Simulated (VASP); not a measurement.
## CoP: electron localisation function with LDA

CoP:

```
Co P
1.0
     0.00000    2.31079    2.31079
     2.31079    0.00000    2.31079
     2.31079    2.31079    0.00000
Co P
1 1
Direct
  0.50000 0.50000 0.50000
  0.00000 0.00000 0.00000
```

The cell was built by a generator and needn't be a form met in nature.

```json
{
 "Program": "VASP 6.6.1",
 "Task": "electron localisation function",
 "Functional": "LDA",
 "Potentials or basis": "VASP PAW LDA potentials, release 64 (Co, P)",
 "Cutoff": "520 eV",
 "k mesh": "10 × 10 × 10",
 "Occupations": "gaussian, width 0.02 eV",
 "Spin": "collinear spin, ferromagnetic start",
 "Starting moments": "[2.0, 0.0] μB",
 "Further INCAR settings": "ALGO = Fast; EDIFF = 1e-07"
}
```

```json
{"Pressure": "-11.2 GPa", "Band gap on the k mesh": "none (metal or under the smearing width)", "Net moment": "0.01 μB per cell", "Valence electrons inside the program's atomic spheres": "Co 8.48; P 2.45"}
```

Levels at points of the mesh, in eV from the Fermi level:
Spin up:
| k point | band 3 | band 4 | band 5 | band 6 | band 7 | band 8 | band 9 | band 10 | band 11 | band 12 |
| --- | --- | --- | --- | --- | --- | --- | --- | --- | --- | --- |
| (0.00, 0.00, 0.00) | -2.01 | -1.97 | -1.97 | -1.97 | 1.59 | 1.59 | 1.59 | 9.65 | 10.68 | 10.68 |
| (0.50, 0.00, 0.00) | -3.76 | -3.76 | -0.94 | -0.94 | -0.36 | 4.53 | 4.53 | 5.50 | 6.71 | 6.71 |
| (0.50, 0.50, 0.00) | -3.12 | -1.71 | -1.71 | -1.56 | -0.68 | -0.68 | 0.01 | 3.47 | 7.11 | 17.57 |
Spin down:
```tsv
k point	band 5	band 6	band 7	band 8	band 9	band 10
(0.00, 0.00, 0.00)	-1.96	-1.96	1.59	1.59	1.59	9.65
(0.50, 0.00, 0.00)	-0.94	-0.94	-0.36	4.53	4.53	5.50
(0.50, 0.50, 0.00)	-1.71	-1.55	-0.67	-0.67	0.02	3.47
```

Wall time 68 s on 1 thread of AMD EPYC 7R43 64-Core Processor (Zen 3) (shared host), peak memory 0.11 GiB.

Caveat: the starting moments collapsed, and a magnetic state may lie lower.
